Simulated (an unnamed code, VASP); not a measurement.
**Te2Pt in two plane-wave programs**

Aim: how closely do two programs agree when they are given the same cell, functional and k mesh? The cell is taken from a series of runs on this material, whose earlier steps may have relaxed, scaled, displaced or heated it; both programs get it as it stands.

Method: plane waves, with VASP 6.6.1 beside it; PBE, in the unnamed code.

**1. Set-up**

The cell holds 3 atoms: 1 Pt and 2 Te. Cell: a = 3.943 Å, b = 3.913 Å, c = 31.000 Å, α = 90.0°, β = 90.0°, γ = 120.2°. Vacuum lies along c.

**2. VASP: zone-centre phonons, PBE**

Second derivatives magnify differences that forces hide, and they need a tight electronic threshold.

Lines of VASP's logs that name or quote its potential files are left out.

The input, INCAR:

```
SYSTEM = Te2Pt
PREC = Accurate
ENCUT = 500
EDIFF = 1E-08
NELM = 120
ISMEAR = 1
SIGMA = 0.2
LREAL = .FALSE.
ALGO = Normal
GGA = PE
NBANDS = 17
LASPH = .TRUE.
LORBIT = 11
LWAVE = .FALSE.
LCHARG = .FALSE.
ISIF = 2
IBRION = 8
GGA_COMPAT = .FALSE.
NELMDL = -8
KPAR = 2
```

The input, POSCAR:

```
Te2Pt
1.0
    3.9426131456      0.0000000000      0.0000000000
   -1.9713065728      3.3805971697      0.0000000000
    0.0000000000      0.0000000000     31.0000000000
Pt Te
1 2
Direct
    0.3320150103      0.6640300205      0.3225806452
    0.6673258282      0.3346516564      0.3721352845
    0.6673258282      0.3346516564      0.2730260058
```

The input, KPOINTS:

```
Automatic mesh
0
Gamma
12 12 1
0 0 0
```

PAW data sets: Pt and Te (PBE family, release 64).

Launch:

```
mpirun -np 2 vasp_std
```

Numbers of over 12 decimals in the logs are rounded to 6 here.

What it wrote:

```text
[banner, memory and clock lines left out]
running    2 mpi-ranks, on    1 nodes
 distrk:  each k-point on    1 cores,    2 groups
 distr:  one band on    1 cores,    1 groups

 POSCAR found type information on POSCAR PtTe
 POSCAR found :  2 types and       3 ions
 LDA part: xc-table for (Slater+PW92), standard interpolation
 POSCAR, INCAR and KPOINTS ok, starting setup
 FFT: planning ... GRIDC
 FFT: planning ... GRID_SOFT
 FFT: planning ... GRID
 WAVECAR not read
 entering main loop
       N       E                     dE             d eps       ncg     rms          rms(c)
DAV:   1     0.158662778382E+03    0.15866E+03   -0.61994E+03  1462   0.849E+02
DAV:   2     0.606667060829E+01   -0.15260E+03   -0.14583E+03  2457   0.142E+02
DAV:   3    -0.125375829862E+02   -0.18604E+02   -0.18423E+02  1823   0.613E+01
DAV:   4    -0.129098368663E+02   -0.37225E+00   -0.37088E+00  2069   0.104E+01
DAV:   5    -0.129178032171E+02   -0.79664E-02   -0.79657E-02  2331   0.149E+00
DAV:   6    -0.129178746397E+02   -0.71423E-04   -0.71421E-04  2146   0.117E-01
DAV:   7    -0.129178788948E+02   -0.42551E-05   -0.42551E-05  2362   0.226E-02
DAV:   8    -0.129178789646E+02   -0.69806E-07   -0.69568E-07  2179   0.237E-03    0.128E+01
DAV:   9    -0.126996299128E+02    0.21825E+00   -0.13661E+00  1501   0.911E+00    0.796E+00
DAV:  10    -0.127384843319E+02   -0.38854E-01   -0.12403E+00  1785   0.945E+00    0.271E+00
DAV:  11    -0.125870138189E+02    0.15147E+00   -0.55417E-01  1721   0.607E+00    0.399E-01
DAV:  12    -0.125894842166E+02   -0.24704E-02   -0.36958E-02  1886   0.111E+00    0.301E-01
DAV:  13    -0.125887591164E+02    0.72510E-03   -0.28950E-03  1918   0.421E-01    0.108E-01
DAV:  14    -0.125887728207E+02   -0.13704E-04   -0.10319E-04  1929   0.767E-02    0.618E-02
[...]
DAV:  24    -0.125889165238E+02   -0.90986E-06   -0.46991E-08  1386   0.656E-04    0.420E-04
DAV:  25    -0.125889168223E+02   -0.29857E-06   -0.34417E-09  1503   0.307E-04    0.194E-04
DAV:  26    -0.125889169772E+02   -0.15481E-06   -0.40957E-09  1514   0.472E-04    0.176E-04
DAV:  27    -0.125889170225E+02   -0.45382E-07    0.35944E-10  1532   0.920E-05    0.132E-04
DAV:  28    -0.125889170886E+02   -0.66073E-07   -0.26443E-10  1469   0.545E-05    0.830E-05
DAV:  29    -0.125889171088E+02   -0.20228E-07    0.52409E-10  1539   0.547E-05    0.449E-05
DAV:  30    -0.125889171265E+02   -0.17689E-07    0.46591E-10  1466   0.863E-05    0.207E-05
DAV:  31    -0.125889171328E+02   -0.62441E-08    0.57398E-10  1394   0.266E-05
   1 F= -.12588917E+02 E0= -.12587318E+02  d E =-.479666E-02
 Linear response reoptimize wavefunctions to high precision
DAV:   1    -0.125889171342E+02   -0.14468E-08    0.59516E-10  1226   0.129E-05
DAV:   2    -0.125889171343E+02   -0.47294E-10    0.59617E-10  1381   0.350E-06
 Linear response DOF=           6
 Linear response progress:
  Degree of freedom:   1/  6
       N       E                     dE             d eps       ncg     rms          rms(c)
RMM:   1    -0.259776575550E+00   -0.25978E+00   -0.27547E-01  4555   0.326E+00
RMM:   2    -0.255455672515E+00    0.43209E-02   -0.61915E-03  3877   0.460E-01    0.162E-01
RMM:   3    -0.255598197911E+00   -0.14253E-03   -0.26879E-04  3812   0.103E-01    0.999E-02
RMM:   4    -0.256220833233E+00   -0.62264E-03   -0.41119E-04  3987   0.113E-01    0.177E-02
RMM:   5    -0.256149583990E+00    0.71249E-04   -0.22201E-05  4016   0.295E-02    0.785E-03
RMM:   6    -0.256129947355E+00    0.19637E-04   -0.39952E-06  4106   0.109E-02    0.167E-03
RMM:   7    -0.256118825420E+00    0.11122E-04   -0.68254E-07  4278   0.471E-03    0.996E-04
RMM:   8    -0.256109522066E+00    0.93034E-05    0.23894E-07  4206   0.145E-03    0.233E-04
RMM:   9    -0.256108016888E+00    0.15052E-05   -0.13099E-07  4480   0.415E-04    0.127E-04
RMM:  10    -0.256107698562E+00    0.31833E-06   -0.25238E-07  4281   0.216E-04    0.324E-05
RMM:  11    -0.256107990472E+00   -0.29191E-06   -0.88988E-08  4574   0.681E-05    0.138E-05
RMM:  12    -0.256108189338E+00   -0.19887E-06   -0.28122E-08  4478   0.370E-05    0.463E-06
RMM:  13    -0.256108221679E+00   -0.32341E-07    0.15474E-09  4558   0.228E-05    0.113E-06
RMM:  14    -0.256108214779E+00    0.69001E-08    0.10858E-08  4462   0.154E-05    0.678E-07
 first order change of Fermi-energy   0.38889E-03
 force on displaced ion       1 direction 1 :  -5.149  -0.037   0.000
 Linear response progress:
  Degree of freedom:   2/  6
       N       E                     dE             d eps       ncg     rms          rms(c)
RMM:   1    -0.259389059787E+00   -0.25939E+00   -0.27409E-01  2685   0.326E+00
RMM:   2    -0.255435015302E+00    0.39540E-02   -0.61786E-03  2246   0.459E-01    0.162E-01
RMM:   3    -0.255571426673E+00   -0.13641E-03   -0.26787E-04  2219   0.104E-01    0.998E-02
RMM:   4    -0.256191501651E+00   -0.62007E-03   -0.40923E-04  2341   0.114E-01    0.180E-02
RMM:   5    -0.256124523190E+00    0.66978E-04   -0.23493E-05  2420   0.298E-02    0.808E-03
RMM:   6    -0.256104663234E+00    0.19860E-04   -0.40391E-06  2415   0.114E-02    0.206E-03
RMM:   7    -0.256098153712E+00    0.65095E-05   -0.69509E-07  2551   0.410E-03    0.109E-03
RMM:   8    -0.256089058891E+00    0.90948E-05   -0.64117E-08  2532   0.169E-03    0.619E-04
RMM:   9    -0.256082621519E+00    0.64374E-05   -0.39489E-08  2534   0.924E-04    0.124E-04
[...]
RMM:  17    -0.256082588806E+00   -0.39205E-07    0.89093E-09  2641   0.147E-05    0.101E-06
RMM:  18    -0.256082581746E+00    0.70603E-08    0.48895E-09  2276   0.119E-05    0.701E-07
 first order change of Fermi-energy   0.16470E-01
 force on displaced ion       1 direction 2 :  -0.000  -5.128   0.000
 Linear response progress:
  Degree of freedom:   3/  6
       N       E                     dE             d eps       ncg     rms          rms(c)
RMM:   1    -0.286412276033E+00   -0.28641E+00   -0.25975E-01  2733   0.319E+00
RMM:   2    -0.281692828206E+00    0.47194E-02   -0.62368E-03  2292   0.487E-01    0.191E-01
RMM:   3    -0.281816143081E+00   -0.12331E-03   -0.34165E-04  2458   0.107E-01    0.112E-01
RMM:   4    -0.282073198578E+00   -0.25706E-03   -0.19994E-04  2502   0.653E-02    0.548E-02
RMM:   5    -0.282280742485E+00   -0.20754E-03   -0.10595E-04  2547   0.464E-02    0.770E-03
RMM:   6    -0.282265597072E+00    0.15145E-04   -0.37352E-06  2500   0.109E-02    0.466E-03
RMM:   7    -0.282245050410E+00    0.20547E-04   -0.20892E-06  2529   0.754E-03    0.138E-03
RMM:   8    -0.282246269367E+00   -0.12190E-05   -0.25379E-07  2541   0.301E-03    0.914E-04
RMM:   9    -0.282241964755E+00    0.43046E-05    0.21562E-08  2593   0.894E-04    0.360E-04
RMM:  10    -0.282241865154E+00    0.99601E-07   -0.14056E-08  2576   0.523E-04    0.165E-04
RMM:  11    -0.282242526316E+00   -0.66116E-06    0.37171E-08  2613   0.282E-04    0.309E-05
RMM:  12    -0.282242447327E+00    0.78989E-07   -0.79509E-08  2719   0.706E-05    0.338E-05
RMM:  13    -0.282242460608E+00   -0.13282E-07    0.79181E-09  2729   0.946E-05    0.155E-05
RMM:  14    -0.282242566383E+00   -0.10577E-06   -0.51916E-08  2803   0.904E-05    0.301E-05
RMM:  15    -0.282242559222E+00    0.71604E-08   -0.14361E-08  2758   0.502E-05    0.155E-05
 first order change of Fermi-energy  -0.10797E-03
 force on displaced ion       1 direction 3 :  -0.000   0.000  -5.374
 Linear response progress:
  Degree of freedom:   4/  6
       N       E                     dE             d eps       ncg     rms          rms(c)
RMM:   1    -0.415965374641E-01   -0.41597E-01    0.30817E-02  6211   0.104E+00
RMM:   2    -0.409966315909E-01    0.59991E-03   -0.19354E-03  4118   0.224E-01    0.756E-02
RMM:   3    -0.409072353777E-01    0.89396E-04   -0.12630E-04  4065   0.607E-02    0.484E-02
RMM:   4    -0.408315318537E-01    0.75704E-04   -0.27022E-05  4276   0.274E-02    0.168E-02
RMM:   5    -0.408114338362E-01    0.20098E-04   -0.27294E-06  4420   0.921E-03    0.458E-03
RMM:   6    -0.408104599414E-01    0.97389E-06   -0.17168E-07  4488   0.337E-03    0.172E-03
RMM:   7    -0.408103247512E-01    0.13519E-06    0.27622E-08  4524   0.839E-04    0.111E-03
RMM:   8    -0.408099627103E-01    0.36204E-06   -0.25886E-07  4465   0.471E-04    0.255E-04
RMM:   9    -0.408098329958E-01    0.12971E-06    0.87227E-10  4511   0.298E-04    0.819E-05
RMM:  10    -0.408098275113E-01    0.54845E-08   -0.14916E-07  4568   0.867E-05    0.365E-05
RMM:  11    -0.408098524210E-01   -0.24910E-07   -0.12195E-08  4479   0.492E-05    0.931E-06
RMM:  12    -0.408098735731E-01   -0.21152E-07   -0.79285E-09  4669   0.214E-05    0.381E-06
RMM:  13    -0.408098809769E-01   -0.74038E-08    0.77816E-09  4520   0.142E-05    0.212E-06
 first order change of Fermi-energy  -0.36735E-03
 force on displaced ion       2 direction 1 :  -3.096  -0.008   0.003
 Linear response progress:
  Degree of freedom:   5/  6
       N       E                     dE             d eps       ncg     rms          rms(c)
RMM:   1    -0.414639654205E-01   -0.41464E-01    0.28999E-02  3590   0.103E+00
RMM:   2    -0.408043899528E-01    0.65958E-03   -0.18695E-03  2387   0.223E-01    0.743E-02
RMM:   3    -0.407152944110E-01    0.89096E-04   -0.11292E-04  2376   0.603E-02    0.473E-02
RMM:   4    -0.406378059198E-01    0.77488E-04   -0.20584E-05  2489   0.269E-02    0.169E-02
RMM:   5    -0.406164945579E-01    0.21311E-04   -0.27877E-06  2587   0.100E-02    0.521E-03
RMM:   6    -0.406152716201E-01    0.12229E-05   -0.11296E-06  2570   0.428E-03    0.317E-03
RMM:   7    -0.406148905827E-01    0.38104E-06   -0.26331E-07  2588   0.199E-03    0.101E-03
RMM:   8    -0.406144474872E-01    0.44310E-06   -0.76565E-08  2621   0.606E-04    0.155E-04
RMM:   9    -0.406142805126E-01    0.16697E-06    0.32585E-09  2639   0.228E-04    0.617E-05
RMM:  10    -0.406142151011E-01    0.65411E-07   -0.34131E-10  2617   0.857E-05    0.202E-05
RMM:  11    -0.406142127438E-01    0.23573E-08   -0.29170E-08  2643   0.387E-05    0.109E-05
 first order change of Fermi-energy  -0.10782E-01
 force on displaced ion       2 direction 2 :  -0.000  -3.079  -0.001
 Linear response progress:
  Degree of freedom:   6/  6
       N       E                     dE             d eps       ncg     rms          rms(c)
RMM:   1    -0.752353943323E-01   -0.75235E-01    0.34911E-02  3387   0.101E+00
RMM:   2    -0.748659657104E-01    0.36943E-03   -0.17154E-03  2367   0.223E-01    0.190E-01
RMM:   3    -0.747078657619E-01    0.15810E-03   -0.22965E-04  2552   0.795E-02    0.118E-01
RMM:   4    -0.746815419474E-01    0.26324E-04   -0.24789E-04  2596   0.664E-02    0.607E-02
RMM:   5    -0.745966708815E-01    0.84871E-04   -0.76484E-05  2566   0.392E-02    0.158E-02
RMM:   6    -0.745988682373E-01   -0.21974E-05   -0.27723E-06  2544   0.896E-03    0.106E-02
RMM:   7    -0.746016960042E-01   -0.28278E-05   -0.17886E-06  2596   0.678E-03    0.201E-03
RMM:   8    -0.746006725252E-01    0.10235E-05   -0.34060E-07  2603   0.316E-03    0.886E-04
RMM:   9    -0.746011239295E-01   -0.45140E-06   -0.63352E-08  2595   0.880E-04    0.533E-04
RMM:  10    -0.746016308131E-01   -0.50688E-06   -0.58126E-08  2620   0.397E-04    0.246E-04
RMM:  11    -0.746024440460E-01   -0.81323E-06   -0.41266E-08  2644   0.227E-04    0.133E-04
RMM:  12    -0.746035079321E-01   -0.10639E-05   -0.44535E-08  2685   0.235E-04    0.821E-05
RMM:  13    -0.746040574345E-01   -0.54950E-06   -0.13966E-07  2717   0.140E-04    0.726E-05
RMM:  14    -0.746046277066E-01   -0.57027E-06   -0.50221E-08  2739   0.117E-04    0.287E-05
RMM:  15    -0.746046802461E-01   -0.52539E-07   -0.15257E-07  2795   0.635E-05    0.159E-05
RMM:  16    -0.746046926251E-01   -0.12379E-07   -0.14523E-08  2766   0.358E-05    0.759E-06
RMM:  17    -0.746046846056E-01    0.80195E-08   -0.11438E-08  2839   0.394E-05    0.578E-06
 first order change of Fermi-energy  -0.11460E+01
 force on displaced ion       2 direction 3 :  -0.000  -0.025  -6.989
 Linear response finished
```

Parts of OUTCAR (step 2):

```text
ion  position               nearest neighbor table
   1  0.332  0.664  0.323-   2 2.74   2 2.74   3 2.74   3 2.74   2 2.74   3 2.74
   2  0.667  0.335  0.372-   1 2.74   1 2.74   1 2.74   3 3.07
   3  0.667  0.335  0.273-   1 2.74   1 2.74   1 2.74   2 3.07

  LATTYP: Found a base centered orthorhombic cell.
 ALAT       =     3.9426131456
 B/A-ratio  =     1.7149017897
 C/A-ratio  =     7.8628054174

 Subroutine GETGRP returns: Found  4 space group operations
 (whereof  2 operations were pure point group operations)

The static configuration has the point symmetry C_1h.
 The point group associated with its full space group is C_2v.

 Found     43 irreducible k-points:

   k-points           NKPTS =     43   k-points in BZ     NKDIM =     43   number of bands    NBANDS=     17

   dimension x,y,z NGX =    30 NGY =   30 NGZ =  240
   dimension x,y,z NGXF=    60 NGYF=   60 NGZF=  480

   ENCUT  =  500.0 eV  36.75 Ry    6.06 a.u.   7.19  7.13 56.52*2*pi/ulx,y,z

   NELECT =      22.0000    total number of electrons

 k-points in reciprocal lattice and weights: Automatic mesh
   0.00000000  0.00000000  0.00000000       0.007
   0.08333333  0.00000000  0.00000000       0.028
   0.16666667 -0.00000000  0.00000000       0.028
   0.25000000 -0.00000000  0.00000000       0.028
   0.33333333 -0.00000000  0.00000000       0.028
   0.41666667 -0.00000000  0.00000000       0.028
   0.50000000 -0.00000000  0.00000000       0.014
   0.00000000  0.08333333  0.00000000       0.014
   0.08333333  0.08333333  0.00000000       0.028
[...]
0.16666667  0.41666667  0.00000000       0.014
   0.00000000  0.50000000  0.00000000       0.007

 average (electrostatic) potential at core
       1 -76.2765       2 -97.2070       3 -97.2070

  Total       -0.4065561     -0.1892395     -0.0666135      0.0000000      0.0000000      0.0000000
  in kB       -1.5764921     -0.7338089     -0.2583052      0.0000000      0.0000000      0.0000000
  external PRESSURE =      -0.8562021 kB  Pullay stress =       0.0000000 kB

  energy-cutoff  :      500.00
  volume of cell :      413.18
      direct lattice vectors                 reciprocal lattice vectors
     3.942613146  0.000000000  0.000000000     0.253638884  0.147902863  0.000000000
    -1.971306573  3.380597170  0.000000000     0.000000000  0.295805726  0.000000000
     0.000000000  0.000000000 31.000000000     0.000000000  0.000000000  0.032258065

 POSITION                                       TOTAL-FORCE (eV/Angst)
 -----------------------------------------------------------------------------------
      0.00000      2.24482     10.00000         0.000000      0.001624      0.000000
      1.97131      1.13132     11.53619        -0.000000     -0.000812     -0.017154
      1.97131      1.13132      8.46381        -0.000000     -0.000812      0.017154
 -----------------------------------------------------------------------------------
    total drift:                                0.000000     -0.000005      0.000014

 Eigenvectors and eigenvalues of the dynamical matrix
 ----------------------------------------------------

   1 f  =    4.651078 THz    29.223582 2PiTHz  155.143249 cm-1    19.235303 meV
             X         Y         Z           dx          dy          dz
      0.000000  2.244818 10.000000     0.000000    0.018198    0.000000
      1.971307  1.131322 11.536194    -0.000000   -0.011126   -0.706902
      1.971307  1.131322  8.463806    -0.000000   -0.011126    0.706902

   2 f  =    3.447662 THz    21.662301 2PiTHz  115.001636 cm-1    14.258379 meV
             X         Y         Z           dx          dy          dz
      0.000000  2.244818 10.000000     0.000000    0.000000    0.752384
      1.971307  1.131322 11.536194    -0.000000    0.023873   -0.465176
      1.971307  1.131322  8.463806    -0.000000   -0.023873   -0.465176

   3 f  =    3.371419 THz    21.183252 2PiTHz  112.458443 cm-1    13.943064 meV
             X         Y         Z           dx          dy          dz
      0.000000  2.244818 10.000000     0.753352    0.000000   -0.000000
      1.971307  1.131322 11.536194    -0.465006   -0.000000    0.000000
      1.971307  1.131322  8.463806    -0.465006   -0.000000    0.000000

   4 f  =    3.363816 THz    21.135477 2PiTHz  112.204813 cm-1    13.911617 meV
             X         Y         Z           dx          dy          dz
      0.000000  2.244818 10.000000     0.000000   -0.753102    0.000000
      1.971307  1.131322 11.536194    -0.000000    0.464897   -0.017011
      1.971307  1.131322  8.463806    -0.000000    0.464897    0.017011

   5 f  =    2.635349 THz    16.558386 2PiTHz   87.905779 cm-1    10.898923 meV
             X         Y         Z           dx          dy          dz
      0.000000  2.244818 10.000000    -0.000000    0.000000    0.000000
      1.971307  1.131322 11.536194    -0.707107   -0.000000   -0.000000
      1.971307  1.131322  8.463806     0.707107    0.000000   -0.000000

   6 f  =    2.625316 THz    16.495347 2PiTHz   87.571118 cm-1    10.857430 meV
             X         Y         Z           dx          dy          dz
      0.000000  2.244818 10.000000    -0.000000   -0.000000   -0.025429
      1.971307  1.131322 11.536194    -0.000000    0.706704    0.015703
      1.971307  1.131322  8.463806     0.000000   -0.706704    0.015703

   7 f/i=    0.000117 THz     0.000735 2PiTHz    0.003904 cm-1     0.000484 meV
             X         Y         Z           dx          dy          dz
      0.000000  2.244818 10.000000    -0.000000    0.000000    0.658233
      1.971307  1.131322 11.536194    -0.000000    0.000015    0.532320
      1.971307  1.131322  8.463806    -0.000000   -0.000015    0.532320

   8 f/i=    0.002560 THz     0.016087 2PiTHz    0.085404 cm-1     0.010589 meV
             X         Y         Z           dx          dy          dz
      0.000000  2.244818 10.000000    -0.000000    0.657652   -0.000000
      1.971307  1.131322 11.536194    -0.000000    0.532679    0.000081
      1.971307  1.131322  8.463806    -0.000000    0.532679   -0.000081

   9 f/i=    0.002658 THz     0.016700 2PiTHz    0.088658 cm-1     0.010992 meV
             X         Y         Z           dx          dy          dz
      0.000000  2.244818 10.000000     0.657617    0.000000    0.000000
      1.971307  1.131322 11.536194     0.532701    0.000000    0.000000
      1.971307  1.131322  8.463806     0.532701    0.000000    0.000000

 ELASTIC MODULI CONTR FROM IONIC RELAXATION (kBar)
 Direction    XX          YY          ZZ          XY          YZ          ZX
 --------------------------------------------------------------------------------
 XX        -122.3897    -52.1441   -135.1609     -0.0000      0.0000     -0.0000
 YY         -52.1441   -110.5450   -129.0015     -0.0000     -0.0000     -0.0000
 ZZ        -135.1609   -129.0015   -207.0065     -0.0000     -0.0000     -0.0000
 XY          -0.0000     -0.0000     -0.0000    -32.8115     -0.0000     -0.0000
 YZ           0.0000     -0.0000     -0.0000     -0.0000    -60.3405     -0.0000
 ZX          -0.0000     -0.0000     -0.0000     -0.0000     -0.0000    -59.2207
 --------------------------------------------------------------------------------
```

(Continued in part 2 of 2.)

[Lines on the potential files, build, host, timing and source positions are cut from VASP's logs without a mark.]

[Logs are printed without paths, hosts, clocks, repeated set-up lines and the standing remarks that a program may print on its own settings, such as how far it seeks lower states.]

[Hosts, paths, dates, database ids (printed as entryN), source tags and the programs' standing remarks are cut or masked in the printed files.]

[VASP runs that did not converge can be left out without a line of their own.]
